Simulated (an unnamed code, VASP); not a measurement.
# SnSe2: VASP beside the unnamed code

One calculation is typed for both programs; each brings its own data sets. How far apart do they land? The cell is taken from a series of runs on this material, whose earlier steps may have relaxed, scaled, displaced or heated it; both programs get it as it stands.

Main program and level: unnamed code; plane waves, with VASP 6.6.1 beside it; LDA.

## 1. Starting point

The cell holds 3 atoms: 1 Sn and 2 Se. Its edges and angles: a = 3.762 Å, b = 3.762 Å, c = 16.100 Å, α = 90.0°, β = 90.0°, γ = 120.0°. Vacuum lies along c.

As a file:

```xyz
3
Lattice="3.7616 0.0000 0.0000 -1.8808 3.2576 0.0000 0.0000 0.0000 16.1000" Properties=species:S:1:pos:R:3
Sn    0.0000    0.0000    8.0500
Se    0.0000    2.1717    9.6209
Se    1.8808    1.0859    6.4791
```

## 2. VASP: zone-centre phonons, LDA

Second derivatives magnify differences that forces hide, and they need a tight electronic threshold.

Lines of VASP's logs that name or quote its potential files are left out.

INCAR reads:

```
SYSTEM = SnSe2
PREC = Accurate
ENCUT = 500
EDIFF = 1E-08
NELM = 120
ISMEAR = 0
SIGMA = 0.01
LREAL = .FALSE.
ALGO = Normal
GGA = PW92
NBANDS = 19
LORBIT = 11
LWAVE = .FALSE.
LCHARG = .FALSE.
ISIF = 2
IBRION = 8
LEPSILON = .TRUE.
LASPH = .TRUE.
GGA_COMPAT = .FALSE.
EFERMI = MIDGAP
NELMDL = -8
KPAR = 2
```

POSCAR reads:

```
SnSe2
1.0
    3.7615708424      0.0000000000      0.0000000000
   -1.8807854212      3.2576159076      0.0000000000
    0.0000000000      0.0000000000     16.1000000019
Sn Se
1 2
Direct
    0.0000000000      0.0000000000      0.5000000000
    0.3333333333      0.6666666667      0.5975722410
    0.6666666667      0.3333333333      0.4024277590
```

KPOINTS reads:

```
Automatic mesh
0
Gamma
9 9 1
0 0 0
```

The projector-augmented-wave data sets are Sn_d and Se (LDA family, release 64).

Command:

```sh
$ mpirun -np 2 vasp_std
```

What it wrote:

```text
[banner, memory and clock lines left out]
running    2 mpi-ranks, on    1 nodes
 distrk:  each k-point on    1 cores,    2 groups
 distr:  one band on    1 cores,    1 groups

 POSCAR found type information on POSCAR SnSe
 POSCAR found :  2 types and       3 ions
|                                                                             |
|               ----> ADVICE to this user running VASP <----                  |
|                                                                             |
|     You enforced a specific xc type in the INCAR file but a different       |
|     [... a line on the potential file left out ...]
|     I HOPE YOU KNOW WHAT YOU ARE DOING!                                     |
|                                                                             |

 LDA part: xc-table for (Slater(with rela. corr.)+PW92), standard interpolation
 POSCAR, INCAR and KPOINTS ok, starting setup
 FFT: planning ... GRIDC
 FFT: planning ... GRID_SOFT
 FFT: planning ... GRID
 WAVECAR not read
 entering main loop
       N       E                     dE             d eps       ncg     rms          rms(c)
DAV:   1     0.195970495503E+03    0.19597E+03   -0.11342E+04   464   0.116E+03
DAV:   2     0.754185720647E+01   -0.18843E+03   -0.18382E+03   589   0.254E+02
DAV:   3    -0.133092348957E+02   -0.20851E+02   -0.20751E+02   580   0.103E+02
DAV:   4    -0.139250384873E+02   -0.61580E+00   -0.61501E+00   575   0.202E+01
DAV:   5    -0.139431179137E+02   -0.18079E-01   -0.18079E-01   640   0.341E+00
DAV:   6    -0.139437221403E+02   -0.60423E-03   -0.60423E-03   620   0.525E-01
DAV:   7    -0.139437410889E+02   -0.18949E-04   -0.18949E-04   659   0.784E-02
DAV:   8    -0.139437413265E+02   -0.23762E-06   -0.23769E-06   643   0.919E-03    0.531E+00
DAV:   9    -0.136637760508E+02    0.27997E+00   -0.53252E-01   679   0.779E+00    0.339E+00
DAV:  10    -0.136237492053E+02    0.40027E-01   -0.21722E-01   577   0.301E+00    0.497E-01
DAV:  11    -0.136198557250E+02    0.38935E-02   -0.21708E-02   637   0.153E+00    0.277E-01
DAV:  12    -0.136197301048E+02    0.12562E-03   -0.17893E-03   547   0.267E-01    0.597E-02
DAV:  13    -0.136197708109E+02   -0.40706E-04   -0.11892E-04   611   0.950E-02    0.289E-02
DAV:  14    -0.136198479443E+02   -0.77133E-04   -0.67799E-05   512   0.380E-02    0.119E-02
[...]
DAV:  18    -0.136200383384E+02   -0.35330E-04   -0.15565E-06   565   0.723E-03    0.249E-03
DAV:  19    -0.136200548746E+02   -0.16536E-04   -0.27854E-07   552   0.336E-03    0.811E-04
DAV:  20    -0.136200660684E+02   -0.11194E-04   -0.37841E-07   549   0.207E-03    0.136E-03
DAV:  21    -0.136200677964E+02   -0.17280E-05   -0.40486E-08   503   0.125E-03    0.342E-04
DAV:  22    -0.136200681444E+02   -0.34799E-06   -0.93710E-09   450   0.413E-04    0.158E-04
DAV:  23    -0.136200682251E+02   -0.80683E-07   -0.13721E-09   478   0.198E-04    0.127E-04
DAV:  24    -0.136200682399E+02   -0.14771E-07   -0.21339E-10   465   0.839E-05    0.467E-05
DAV:  25    -0.136200682436E+02   -0.37785E-08   -0.73266E-11   438   0.728E-05
   1 F= -.13620068E+02 E0= -.13620068E+02  d E =0.000000E+00
 Linear response reoptimize wavefunctions to high precision
DAV:   1    -0.136200682441E+02   -0.45566E-09    0.36861E-12   460   0.387E-05
DAV:   2    -0.136200682440E+02    0.83674E-10    0.10225E-11   346   0.141E-05
 Linear response G [H, r] |phi>, progress :
  Direction:   1
       N       E                     dE             d eps       ncg     rms
RMM:   1    -0.531083390287E+02   -0.53108E+02    0.10909E+03   584   0.301E+02
RMM:   2    -0.821625343327E+02   -0.29054E+02   -0.60430E+01   924   0.435E+01
RMM:   3    -0.824931833082E+02   -0.33065E+00   -0.15050E+00   940   0.106E+01
RMM:   4    -0.825443037812E+02   -0.51120E-01   -0.21080E-01   996   0.335E+00
RMM:   5    -0.825492733122E+02   -0.49695E-02   -0.27341E-02  1023   0.130E+00
RMM:   6    -0.825517610118E+02   -0.24877E-02   -0.89836E-03  1013   0.464E-01
RMM:   7    -0.825518898728E+02   -0.12886E-03   -0.14654E-03  1049   0.184E-01
RMM:   8    -0.825519246864E+02   -0.34814E-04   -0.21767E-04  1022   0.685E-02
RMM:   9    -0.825519574484E+02   -0.32762E-04    0.83940E-05  1031   0.292E-02
RMM:  10    -0.825519341610E+02    0.23287E-04   -0.10243E-04  1021   0.127E-02
RMM:  11    -0.825519384362E+02   -0.42752E-05   -0.22730E-04  1005   0.558E-03
RMM:  12    -0.825519384241E+02    0.12097E-07   -0.21258E-05   962   0.270E-03
RMM:  13    -0.825519385767E+02   -0.15256E-06   -0.11949E-05   904   0.113E-03
RMM:  14    -0.825519384099E+02    0.16683E-06    0.19926E-05   767   0.616E-04
[...]
RMM:   7    -0.233050008046E+01   -0.18189E-02   -0.36085E-05  1958   0.418E-02    0.652E-03
RMM:   8    -0.233095216666E+01   -0.45209E-03   -0.56186E-06  1987   0.160E-02    0.163E-03
RMM:   9    -0.233096926734E+01   -0.17101E-04    0.19794E-06  2000   0.557E-03    0.702E-04
RMM:  10    -0.233098146947E+01   -0.12202E-04   -0.21965E-06  1969   0.224E-03    0.160E-04
RMM:  11    -0.233098603698E+01   -0.45675E-05   -0.19285E-06  2069   0.821E-04    0.661E-05
RMM:  12    -0.233098619765E+01   -0.16067E-06   -0.19567E-07  1984   0.327E-04    0.270E-05
RMM:  13    -0.233098686872E+01   -0.67107E-06    0.22979E-07  1527   0.137E-04    0.125E-05
[...]
RMM:   5    -0.216329408854E+00    0.73925E-04   -0.16360E-05  1874   0.282E-02    0.485E-03
RMM:   6    -0.216331664041E+00   -0.22552E-05   -0.19422E-06  2038   0.106E-02    0.226E-03
RMM:   7    -0.216339151205E+00   -0.74872E-05   -0.58215E-07  1990   0.418E-03    0.171E-04
RMM:   8    -0.216337736394E+00    0.14148E-05   -0.12068E-07  2000   0.179E-03    0.193E-04
RMM:   9    -0.216338268274E+00   -0.53188E-06   -0.57435E-08  2005   0.776E-04    0.605E-05
RMM:  10    -0.216338105882E+00    0.16239E-06   -0.10580E-08  2079   0.354E-04    0.103E-05
RMM:  11    -0.216338119697E+00   -0.13816E-07   -0.19332E-08  2075   0.169E-04    0.628E-06
RMM:  12    -0.216338075168E+00    0.44529E-07   -0.16784E-08  2042   0.871E-05    0.242E-06
RMM:  13    -0.216338050385E+00    0.24783E-07   -0.26229E-09  2085   0.471E-05    0.930E-07
RMM:  14    -0.216338037069E+00    0.13316E-07   -0.27379E-09  1947   0.288E-05    0.436E-07
RMM:  15    -0.216338031421E+00    0.56484E-08    0.63490E-10  1710   0.185E-05    0.167E-07
 first order change of Fermi-energy   0.55151E-04
 force on displaced ion       1 direction 1 :  -5.896   0.000   0.000
 Born effective charge ion    1 direction 1 :   4.873   0.000   0.000
 Linear response progress:
  Degree of freedom:   2/  4
       N       E                     dE             d eps       ncg     rms          rms(c)
RMM:   1    -0.238383449554E+00   -0.23838E+00    0.93566E-01   571   0.141E+01
RMM:   2    -0.242717182621E+00   -0.43337E-02   -0.16644E-02   814   0.926E-01    0.117E-01
RMM:   3    -0.241687793755E+00    0.10294E-02   -0.15479E-03   877   0.280E-01    0.696E-02
RMM:   4    -0.241169294226E+00    0.51850E-03   -0.27102E-04   892   0.110E-01    0.356E-02
RMM:   5    -0.240804973924E+00    0.36432E-03   -0.21230E-04   895   0.759E-02    0.973E-03
RMM:   6    -0.240791202315E+00    0.13772E-04   -0.31020E-05   945   0.257E-02    0.546E-03
RMM:   7    -0.240839690910E+00   -0.48489E-04   -0.11739E-05   915   0.112E-02    0.139E-03
RMM:   8    -0.240830951201E+00    0.87397E-05   -0.73865E-06   891   0.461E-03    0.918E-04
RMM:   9    -0.240841270952E+00   -0.10320E-04   -0.24479E-06   927   0.218E-03    0.382E-04
RMM:  10    -0.240841028344E+00    0.24261E-06   -0.79797E-07   951   0.796E-04    0.271E-04
RMM:  11    -0.240840422062E+00    0.60628E-06    0.32299E-07   880   0.633E-04    0.138E-04
RMM:  12    -0.240840058554E+00    0.36351E-06    0.72201E-07   923   0.261E-04    0.976E-05
RMM:  13    -0.240839188017E+00    0.87054E-06   -0.28951E-07   894   0.291E-04    0.583E-05
RMM:  14    -0.240839001349E+00    0.18667E-06   -0.49970E-08   951   0.115E-04    0.533E-05
RMM:  15    -0.240839318721E+00   -0.31737E-06   -0.48459E-08   927   0.558E-05    0.168E-05
RMM:  16    -0.240839434673E+00   -0.11595E-06    0.12708E-07   947   0.306E-05    0.461E-06
RMM:  17    -0.240839429835E+00    0.48382E-08    0.64919E-08   925   0.158E-05    0.266E-06
 first order change of Fermi-energy  -0.13188E-03
 force on displaced ion       1 direction 3 :   0.000   0.000 -17.483
 Born effective charge ion    1 direction 3 :   0.000   0.000   0.425
 Linear response progress:
  Degree of freedom:   3/  4
       N       E                     dE             d eps       ncg     rms          rms(c)
RMM:   1    -0.800165161072E-01   -0.80017E-01    0.59490E-02  3597   0.146E+00
RMM:   2    -0.794468786024E-01    0.56964E-03   -0.24230E-03  2646   0.296E-01    0.891E-02
RMM:   3    -0.796601963976E-01   -0.21332E-03   -0.29636E-04  2929   0.915E-02    0.451E-02
RMM:   4    -0.799175218377E-01   -0.25733E-03   -0.61224E-05  3008   0.478E-02    0.749E-03
RMM:   5    -0.799443984600E-01   -0.26877E-04   -0.62224E-06  3223   0.152E-02    0.374E-03
RMM:   6    -0.799349756520E-01    0.94228E-05   -0.97911E-07  3172   0.483E-03    0.143E-03
RMM:   7    -0.799368224194E-01   -0.18468E-05   -0.24694E-07  3237   0.153E-03    0.461E-04
RMM:   8    -0.799371955055E-01   -0.37309E-06    0.23341E-08  3312   0.465E-04    0.829E-05
RMM:   9    -0.799371174192E-01    0.78086E-07    0.35401E-07  3336   0.184E-04    0.324E-05
RMM:  10    -0.799369880209E-01    0.12940E-06    0.23132E-08  3337   0.710E-05    0.532E-06
RMM:  11    -0.799370117356E-01   -0.23715E-07   -0.41214E-08  3347   0.284E-05    0.216E-06
RMM:  12    -0.799370081241E-01    0.36116E-08   -0.13031E-08  3267   0.129E-05    0.119E-06
 first order change of Fermi-energy  -0.42690E-04
 force on displaced ion       2 direction 1 :  -3.360  -0.001  -0.000
 Born effective charge ion    2 direction 1 :  -2.478   0.000  -0.000
 Linear response progress:
  Degree of freedom:   4/  4
       N       E                     dE             d eps       ncg     rms          rms(c)
RMM:   1    -0.115141871439E+00   -0.11514E+00    0.60917E-02  1029   0.158E+00
RMM:   2    -0.113006605365E+00    0.21353E-02   -0.25373E-03   819   0.267E-01    0.103E-01
RMM:   3    -0.112761817919E+00    0.24479E-03   -0.29115E-04   879   0.949E-02    0.466E-02
RMM:   4    -0.112699862346E+00    0.61956E-04   -0.61730E-05   910   0.454E-02    0.234E-02
RMM:   5    -0.112676691059E+00    0.23171E-04   -0.30820E-05   894   0.280E-02    0.728E-03
RMM:   6    -0.112664036056E+00    0.12655E-04   -0.17177E-06   939   0.953E-03    0.279E-03
RMM:   7    -0.112661435018E+00    0.26010E-05   -0.64424E-07   909   0.335E-03    0.693E-04
RMM:   8    -0.112663573647E+00   -0.21386E-05    0.26636E-08   848   0.145E-03    0.334E-04
RMM:   9    -0.112665552143E+00   -0.19785E-05   -0.11629E-07   853   0.101E-03    0.366E-04
RMM:  10    -0.112666011049E+00   -0.45891E-06    0.27936E-08   879   0.395E-04    0.123E-04
RMM:  11    -0.112667091816E+00   -0.10808E-05    0.15699E-07   907   0.367E-04    0.836E-05
RMM:  12    -0.112667610810E+00   -0.51899E-06    0.23340E-07   880   0.262E-04    0.656E-05
RMM:  13    -0.112667673546E+00   -0.62736E-07   -0.10815E-07   888   0.194E-04    0.419E-05
RMM:  14    -0.112667584673E+00    0.88873E-07   -0.16141E-07   932   0.133E-04    0.129E-05
RMM:  15    -0.112667596614E+00   -0.11941E-07   -0.33060E-08   926   0.630E-05    0.583E-06
RMM:  16    -0.112667608427E+00   -0.11812E-07   -0.20927E-07   933   0.353E-05    0.226E-06
RMM:  17    -0.112667611074E+00   -0.26478E-08   -0.93237E-09   913   0.143E-05    0.115E-06
 first order change of Fermi-energy   0.33341E+00
 force on displaced ion       2 direction 3 :   0.000   0.000  -9.633
 Born effective charge ion    2 direction 3 :  -0.000   0.000  -0.213
 Born effective charges drift removed
 Linear response finished
```

[end of part 1 of 3]

[Lines on the potential files, build, host, timing and source positions are cut from VASP's logs without a mark.]

[Logs are printed without paths, hosts, clocks, repeated set-up lines and the standing remarks that a program may print on its own settings, such as how far it seeks lower states.]

[Hosts, paths, dates, database ids (printed as entryN), source tags and the programs' standing remarks are cut or masked in the printed files.]

[VASP runs that did not converge can be left out without a line of their own.]
